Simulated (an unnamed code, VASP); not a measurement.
# Cross-check of V2CO2 between VASP and the unnamed code, part 2 of 3

Aim: how closely do two programs agree when they are given the same cell, functional and k mesh? The cell is taken from a series of runs on this material, whose earlier steps may have relaxed, scaled, displaced or heated it; both programs get it as it stands.

VASP 6.6.1 and the unnamed code.

So far: The starting structure; the unnamed code: zone-centre phonons, PBEsol.

## Step 3: VASP: zone-centre phonons, PBEsol

Level of this step: PBEsol, no spin polarisation; plane waves and PAW (C, V_sv, O) (VASP).

The same cell, functional, mesh and smearing now go to VASP, with its own data sets.

Lines of VASP's logs that name or quote its potential files are left out.

File INCAR:

```
SYSTEM = V2CO2
PREC = Accurate
ENCUT = 600
EDIFF = 1E-08
NELM = 120
ISMEAR = 1
SIGMA = 0.2
LREAL = .FALSE.
ALGO = Normal
GGA = PS
NBANDS = 27
LASPH = .TRUE.
LORBIT = 11
LWAVE = .FALSE.
LCHARG = .FALSE.
ISIF = 2
IBRION = 8
GGA_COMPAT = .FALSE.
NELMDL = -8
KPAR = 2
```

File POSCAR:

```
V2CO2
1.0
    2.8646122498      0.0000000000      0.0000000000
   -1.4323061249      2.4808269803      0.0000000000
    0.0000000000      0.0000000000     32.6000000000
C V O
1 2 2
Direct
    0.0000000000      0.0000000000      0.3067484663
    0.3333333333      0.6666666667      0.3428885828
    0.6666666667      0.3333333333      0.2706083498
    0.6666666667      0.3333333333      0.3739314978
    0.3333333333      0.6666666667      0.2395654349
```

File KPOINTS:

```
Automatic mesh
0
Gamma
18 18 1
0 0 0
```

Potentials, in the order of the species: C, V_sv and O (PBE family, release 64).

Started as:

```console
mpirun -np 2 vasp_std
```

What it wrote:

```text
[banner, memory and clock lines left out]
running    2 mpi-ranks, on    1 nodes
 distrk:  each k-point on    1 cores,    2 groups
 distr:  one band on    1 cores,    1 groups

 POSCAR found type information on POSCAR C V O
 POSCAR found :  3 types and       5 ions
|                                                                             |
|               ----> ADVICE to this user running VASP <----                  |
|                                                                             |
|     You enforced a specific xc type in the INCAR file but a different       |
|     [... a line on the potential file left out ...]
|     I HOPE YOU KNOW WHAT YOU ARE DOING!                                     |
|                                                                             |

 LDA part: xc-table for (Slater+PW92), standard interpolation
 POSCAR, INCAR and KPOINTS ok, starting setup
 FFT: planning ... GRIDC
 FFT: planning ... GRID_SOFT
 FFT: planning ... GRID
 WAVECAR not read
 entering main loop
       N       E                     dE             d eps       ncg     rms          rms(c)
DAV:   1     0.484762340666E+03    0.48476E+03   -0.25101E+04  2630   0.145E+03
DAV:   2    -0.609017190385E+01   -0.49085E+03   -0.48150E+03  2416   0.407E+02
DAV:   3    -0.596590856429E+02   -0.53569E+02   -0.52870E+02  2370   0.130E+02
DAV:   4    -0.614158741924E+02   -0.17568E+01   -0.17505E+01  2409   0.236E+01
DAV:   5    -0.614456635489E+02   -0.29789E-01   -0.29752E-01  2483   0.304E+00
DAV:   6    -0.614462187049E+02   -0.55516E-03   -0.55505E-03  2650   0.425E-01
DAV:   7    -0.614462311850E+02   -0.12480E-04   -0.12480E-04  2549   0.562E-02
DAV:   8    -0.614462316083E+02   -0.42328E-06   -0.42360E-06  2645   0.105E-02    0.511E+01
DAV:   9    -0.528804651592E+02    0.85658E+01   -0.16358E+02  2190   0.953E+01    0.279E+01
DAV:  10    -0.534208332796E+02   -0.54037E+00   -0.21363E+02  2530   0.981E+01    0.261E+01
DAV:  11    -0.481617498727E+02    0.52591E+01   -0.11746E+01  2303   0.313E+01    0.912E+00
DAV:  12    -0.469857004396E+02    0.11760E+01   -0.48729E+00  2495   0.170E+01    0.203E+00
DAV:  13    -0.469729443082E+02    0.12756E-01   -0.35734E-01  2176   0.444E+00    0.162E+00
DAV:  14    -0.469599457913E+02    0.12999E-01   -0.23387E-01  2156   0.397E+00    0.253E+00
[...]
DAV:  29    -0.469491043537E+02   -0.10848E-05   -0.56781E-08  1909   0.118E-03    0.601E-04
DAV:  30    -0.469491050491E+02   -0.69532E-06   -0.18005E-08  1459   0.634E-04    0.303E-04
DAV:  31    -0.469491052652E+02   -0.21615E-06   -0.92776E-09  1217   0.745E-04    0.209E-04
DAV:  32    -0.469491053689E+02   -0.10373E-06   -0.58083E-09  1079   0.412E-04    0.188E-04
DAV:  33    -0.469491054847E+02   -0.11578E-06   -0.25164E-09  1050   0.378E-04    0.316E-05
DAV:  34    -0.469491055045E+02   -0.19810E-07   -0.18278E-10  1053   0.150E-04    0.585E-05
DAV:  35    -0.469491055223E+02   -0.17782E-07    0.13434E-10  1047   0.853E-05    0.416E-05
DAV:  36    -0.469491055311E+02   -0.88312E-08    0.25181E-10  1053   0.469E-05
   1 F= -.46949106E+02 E0= -.46950057E+02  d E =0.285496E-02
 Linear response reoptimize wavefunctions to high precision
DAV:   1    -0.469491055337E+02   -0.25429E-08    0.27663E-10  1047   0.378E-05
DAV:   2    -0.469491055337E+02   -0.21828E-10    0.31061E-10  1053   0.151E-05
 Linear response DOF=           6
 Linear response progress:
  Degree of freedom:   1/  6
       N       E                     dE             d eps       ncg     rms          rms(c)
RMM:   1    -0.126998687115E+00   -0.12700E+00   -0.34222E-02 10350   0.192E+00
[...]
RMM:   4    -0.149796686524E+00    0.28936E-01   -0.10404E-02  2976   0.681E-01    0.585E-01
RMM:   5    -0.148286272980E+00    0.15104E-02   -0.59476E-03  3026   0.472E-01    0.722E-02
RMM:   6    -0.148227606836E+00    0.58666E-04   -0.88750E-04  3390   0.139E-01    0.615E-02
RMM:   7    -0.148233879153E+00   -0.62723E-05   -0.61218E-05  3511   0.388E-02    0.412E-02
RMM:   8    -0.148122819816E+00    0.11106E-03   -0.47591E-05  2818   0.549E-02    0.177E-02
RMM:   9    -0.148172349973E+00   -0.49530E-04   -0.76542E-06  3455   0.128E-02    0.671E-03
RMM:  10    -0.148180897444E+00   -0.85475E-05    0.11540E-06  3143   0.564E-03    0.265E-03
RMM:  11    -0.148183326898E+00   -0.24295E-05   -0.88912E-07  3296   0.249E-03    0.883E-04
RMM:  12    -0.148184000439E+00   -0.67354E-06    0.53687E-07  3743   0.101E-03    0.135E-04
RMM:  13    -0.148183869232E+00    0.13121E-06    0.43390E-08  3559   0.309E-04    0.844E-05
RMM:  14    -0.148183978582E+00   -0.10935E-06   -0.12234E-07  3442   0.173E-04    0.672E-05
RMM:  15    -0.148184276949E+00   -0.29837E-06    0.13966E-08  3317   0.295E-04    0.904E-05
RMM:  16    -0.148184314159E+00   -0.37210E-07    0.16515E-08  3670   0.245E-04    0.606E-05
RMM:  17    -0.148184099922E+00    0.21424E-06    0.64711E-09  3245   0.165E-04    0.155E-05
RMM:  18    -0.148184040624E+00    0.59297E-07   -0.45965E-10  3576   0.913E-05    0.688E-06
RMM:  19    -0.148184049335E+00   -0.87107E-08    0.20122E-08  3643   0.604E-05    0.936E-06
 first order change of Fermi-energy   0.44907E-02
 force on displaced ion       1 direction 3 :  -0.000   0.000 -23.389
 Linear response progress:
  Degree of freedom:   3/  6
[...]
RMM:  18    -0.966165390872E+00   -0.31354E-08   -0.34720E-07 16993   0.755E-05    0.117E-06
RMM:  19    -0.966165402459E+00   -0.11587E-07   -0.22442E-07 16350   0.707E-05    0.481E-07
RMM:  20    -0.966165402947E+00   -0.48708E-09   -0.11826E-07 12027   0.671E-05    0.434E-07
RMM:  21    -0.966165402272E+00    0.67491E-09   -0.79575E-08 10856   0.653E-05    0.441E-07
 first order change of Fermi-energy  -0.25677E-03
 force on displaced ion       2 direction 1 :  -6.549   0.006   0.000
 Linear response progress:
  Degree of freedom:   4/  6
       N       E                     dE             d eps       ncg     rms          rms(c)
RMM:   1    -0.131095150172E+01   -0.13110E+01   -0.19339E+01  2075   0.711E+01
RMM:   2    -0.119063035255E+01    0.12032E+00   -0.29484E-01  2885   0.436E+00    0.248E-01
RMM:   3    -0.119472436062E+01   -0.40940E-02   -0.30301E-02  3288   0.113E+00    0.502E-01
RMM:   4    -0.119272954282E+01    0.19948E-02   -0.34086E-03  2927   0.404E-01    0.261E-01
RMM:   5    -0.119032955786E+01    0.24000E-02   -0.99961E-04  3430   0.249E-01    0.113E-01
RMM:   6    -0.118970393429E+01    0.62562E-03   -0.23186E-04  3512   0.954E-02    0.478E-02
RMM:   7    -0.118906806127E+01    0.63587E-03    0.23334E-04  3142   0.533E-02    0.257E-02
RMM:   8    -0.118904153201E+01    0.26529E-04    0.51507E-05  3283   0.296E-02    0.128E-02
RMM:   9    -0.118899869676E+01    0.42835E-04    0.53191E-05  3664   0.158E-02    0.421E-03
RMM:  10    -0.118901278385E+01   -0.14087E-04    0.32488E-06  3809   0.615E-03    0.167E-03
RMM:  11    -0.118905646136E+01   -0.43678E-04   -0.30976E-06  3395   0.559E-03    0.189E-03
RMM:  12    -0.118905054302E+01    0.59183E-05    0.42429E-06  3358   0.251E-03    0.819E-04
RMM:  13    -0.118904835417E+01    0.21889E-05    0.81531E-06  3516   0.358E-03    0.760E-04
RMM:  14    -0.118905028051E+01   -0.19263E-05   -0.13792E-07  3673   0.735E-04    0.438E-04
RMM:  15    -0.118905284843E+01   -0.25679E-05   -0.69206E-07  3610   0.104E-03    0.187E-04
RMM:  16    -0.118905247770E+01    0.37073E-06   -0.28045E-07  3596   0.359E-04    0.923E-05
RMM:  17    -0.118905368902E+01   -0.12113E-05   -0.33149E-07  3610   0.429E-04    0.693E-05
RMM:  18    -0.118905355380E+01    0.13522E-06    0.92705E-08  3438   0.224E-04    0.422E-05
RMM:  19    -0.118905343637E+01    0.11742E-06    0.34549E-09  3558   0.173E-04    0.160E-05
RMM:  20    -0.118905363022E+01   -0.19385E-06   -0.26049E-08  3736   0.123E-04    0.118E-05
RMM:  21    -0.118905363195E+01   -0.17283E-08   -0.63850E-08  3669   0.147E-04    0.830E-06
 first order change of Fermi-energy   0.36176E+01
 force on displaced ion       2 direction 3 :  -0.000  -0.000 -26.444
 Linear response progress:
  Degree of freedom:   5/  6
       N       E                     dE             d eps       ncg     rms          rms(c)
RMM:   1    -0.365799385076E+00   -0.36580E+00    0.24696E-01 19238   0.332E+00
RMM:   2    -0.351058546167E+00    0.14741E-01   -0.25743E-02 13208   0.791E-01    0.249E-01
RMM:   3    -0.352779145552E+00   -0.17206E-02   -0.57406E-03 15641   0.246E-01    0.138E-01
RMM:   4    -0.354195883286E+00   -0.14167E-02   -0.55454E-04 15315   0.118E-01    0.340E-02
RMM:   5    -0.354512834059E+00   -0.31695E-03   -0.10981E-04 14102   0.592E-02    0.886E-02
RMM:   6    -0.354453210706E+00    0.59623E-04   -0.39394E-05 13030   0.448E-02    0.851E-03
RMM:   7    -0.354376643063E+00    0.76568E-04   -0.11318E-05 16511   0.150E-02    0.280E-03
RMM:   8    -0.354369027214E+00    0.76158E-05   -0.76429E-07 15397   0.435E-03    0.145E-03
RMM:   9    -0.354368122546E+00    0.90467E-06   -0.11151E-07 15527   0.175E-03    0.108E-03
RMM:  10    -0.354370674680E+00   -0.25521E-05   -0.17388E-09 15585   0.107E-03    0.526E-04
RMM:  11    -0.354371808592E+00   -0.11339E-05   -0.10139E-08 16654   0.574E-04    0.131E-04
RMM:  12    -0.354372325372E+00   -0.51678E-06    0.21350E-08 16286   0.247E-04    0.513E-05
RMM:  13    -0.354372599193E+00   -0.27382E-06   -0.18725E-08 15845   0.149E-04    0.250E-05
RMM:  14    -0.354372612970E+00   -0.13777E-07   -0.11436E-08 16811   0.101E-04    0.605E-06
RMM:  15    -0.354372622863E+00   -0.98933E-08   -0.17255E-08 17174   0.818E-05    0.243E-06
 first order change of Fermi-energy   0.17605E-03
 force on displaced ion       4 direction 1 :  -6.545   0.001   0.001
 Linear response progress:
  Degree of freedom:   6/  6
       N       E                     dE             d eps       ncg     rms          rms(c)
RMM:   1    -0.420543021154E+00   -0.42054E+00    0.25338E-01  4157   0.322E+00
RMM:   2    -0.404728859510E+00    0.15814E-01   -0.20169E-02  3024   0.784E-01    0.487E-01
RMM:   3    -0.406133471272E+00   -0.14046E-02   -0.52052E-03  3239   0.306E-01    0.326E-01
RMM:   4    -0.417613411937E+00   -0.11480E-01   -0.10072E-02  4228   0.682E-01    0.122E+00
RMM:   5    -0.406738349898E+00    0.10875E-01   -0.76280E-03  3579   0.508E-01    0.151E-01
RMM:   6    -0.406549009417E+00    0.18934E-03   -0.89135E-04  2975   0.178E-01    0.414E-02
RMM:   7    -0.406351433974E+00    0.19758E-03   -0.15369E-04  3591   0.576E-02    0.395E-02
RMM:   8    -0.406184623616E+00    0.16681E-03   -0.11858E-05  3414   0.285E-02    0.120E-02
RMM:   9    -0.406139232279E+00    0.45391E-04   -0.34547E-06  3462   0.133E-02    0.473E-03
RMM:  10    -0.406115751907E+00    0.23480E-04    0.31065E-06  3799   0.520E-03    0.188E-03
RMM:  11    -0.406077815816E+00    0.37936E-04    0.12234E-06  3122   0.411E-03    0.138E-03
RMM:  12    -0.406070922127E+00    0.68937E-05    0.29302E-07  3208   0.245E-03    0.662E-04
RMM:  13    -0.406047563469E+00    0.23359E-04    0.83788E-07  3228   0.232E-03    0.503E-04
RMM:  14    -0.406041346669E+00    0.62168E-05    0.59993E-07  3213   0.129E-03    0.268E-04
RMM:  15    -0.406036879105E+00    0.44676E-05   -0.73663E-08  3400   0.825E-04    0.169E-04
RMM:  16    -0.406035649994E+00    0.12291E-05    0.46559E-08  3296   0.538E-04    0.156E-04
RMM:  17    -0.406035556128E+00    0.93866E-07   -0.26168E-08  3320   0.351E-04    0.469E-05
RMM:  18    -0.406035177597E+00    0.37853E-06    0.35464E-08  3654   0.209E-04    0.325E-05
RMM:  19    -0.406034886756E+00    0.29084E-06    0.87293E-09  3458   0.146E-04    0.208E-05
RMM:  20    -0.406034842613E+00    0.44142E-07   -0.41348E-08  3498   0.145E-04    0.107E-05
RMM:  21    -0.406034839060E+00    0.35530E-08   -0.14846E-08  3299   0.101E-04    0.881E-06
 first order change of Fermi-energy  -0.24373E+01
 force on displaced ion       4 direction 3 :  -0.000  -0.000 -17.040
 Linear response finished
```

Hardware: 2 MPI ranks of Intel Xeon Platinum 8259CL at 2.50GHz (Skylake/Cascade Lake), shared host.

[end of part 2 of 3]

[Lines on the potential files, build, host, timing and source positions are cut from VASP's logs without a mark.]

[Logs are printed without paths, hosts, clocks, repeated set-up lines and the standing remarks that a program may print on its own settings, such as how far it seeks lower states.]

[Hosts, paths, dates, database ids (printed as entryN), source tags and the programs' standing remarks are cut or masked in the printed files.]

[VASP runs that did not converge can be left out without a line of their own.]
